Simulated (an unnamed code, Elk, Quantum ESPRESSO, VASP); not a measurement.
Sc (P-1, 2 atoms in the cell) computed with different codes at matched settings

Self-consistent single point, at a second geometry (atoms moved at random). First geometry:

```
CELL_PARAMETERS angstrom
      1.65500    -2.86654     0.00000
      1.65500     2.86654     0.00000
      0.00000     0.00000     5.27000
ATOMIC_POSITIONS crystal
  Sc 0.33333 0.66667 0.25000
  Sc 0.66667 0.33333 0.75000
```

Second geometry:
```
CELL_PARAMETERS angstrom
      1.65500    -2.86654     0.00000
      1.65500     2.86654     0.00000
      0.00000     0.00000     5.27000
ATOMIC_POSITIONS crystal
  Sc 0.34173 0.67855 0.25020
  Sc 0.65827 0.32145 0.74980
```

Shared settings, as the unnamed code writes them: kpoints.mp_grid.grid = 11 11 6; scf.occupations.method = fermi_dirac; scf.occupations.width = 0.1 eV. Potentials and cutoffs stand in the table.

| code | model | ΔF from the first geometry (meV/atom) | pressure (GPa) | largest force (eV/Å) | cutoff |
|---|---|---|---|---|---|
| VASP | PBE, VASP's PBE PAW potentials (set 64) | 1.7 | -0.97 | 0.099 | 300 eV |
| Elk | PBE, all-electron FP-LAPW, Elk's shipped species files, LAPW+lo basis | 2.0 | – | – | rgkmax 7.5 |
| Quantum ESPRESSO | PBE, PseudoDojo standard norm-conserving (PBE) pseudopotentials | 1.7 | -0.54 | 0.099 | 80 Ry |
| unnamed code | PBE, default PAW files | 1.7 | -0.57 | 0.099 | default |

A dash marks a value that a program does not give, or that is left out as unsure.

The spread over the programs that give each value: ΔF from the first geometry within 0.3 meV/atom; pressure within 0.43 GPa; largest force within 0.000 eV/Å.

Elk treats all electrons, but the usual bases taken here (sphere radii, linearisation, local orbitals, empty states) were not tested for convergence, so the values are no reference for the others. The unnamed code's pressure is given at a fixed set of plane waves, as the other plane-wave codes print theirs.

VASP's run is marked for a possible Pulay error in its stress at this cutoff; no cutoff test was made.

The starting cell has typed, rounded lattice constants, without a prior relaxation at this level. For this run, on top of that: atoms moved at random.

Left out of this page: CP2K, FLEUR and SIESTA (not drawn, or without a comparable value).

Keys are those of the unnamed code.
